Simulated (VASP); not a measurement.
A cell of Al₃V (space group I4/mmm) near equilibrium:

```xyz
4
Lattice="-1.8679 1.8679 4.1208 1.8679 -1.8679 4.1208 1.8679 1.8679 -4.1208" Properties=species:S:1:pos:R:3 pbc="T T T"
Al     0.0000     0.0000     4.1208
Al     0.0000     1.8679     2.0604
Al     1.8679     0.0000     2.0604
V      0.0000     0.0000     0.0000
```

Computed with PBEsol GGA, VASP's PBE PAW potentials (set 64) (plane waves; VASP).

```
run               ΔE (meV/atom)    σxx    σyy    σzz  largest shear component, with its sign (GPa)
----------------  -------------  -----  -----  -----  --------------------------------------------
as it is                    0.0   0.30   0.30   0.31                                          0.00
after one change           17.4  -6.54  -6.54  -6.32                                          0.00
```
Stress is in GPa, positive when the cell is compressed.

Problem. Name the change that produced these shifts.
A) isotropic strain of +2.0 %
B) isotropic strain of -1.0 %
C) biaxial strain of -3.0 % in the yz plane

Solution. A, isotropic strain of +2.0 %

The structure comes from a computed database's Al3V entry (I4/mmm); how it stands against other phases isn't given here. The run is not spin-polarised, so no magnetic state was tried.
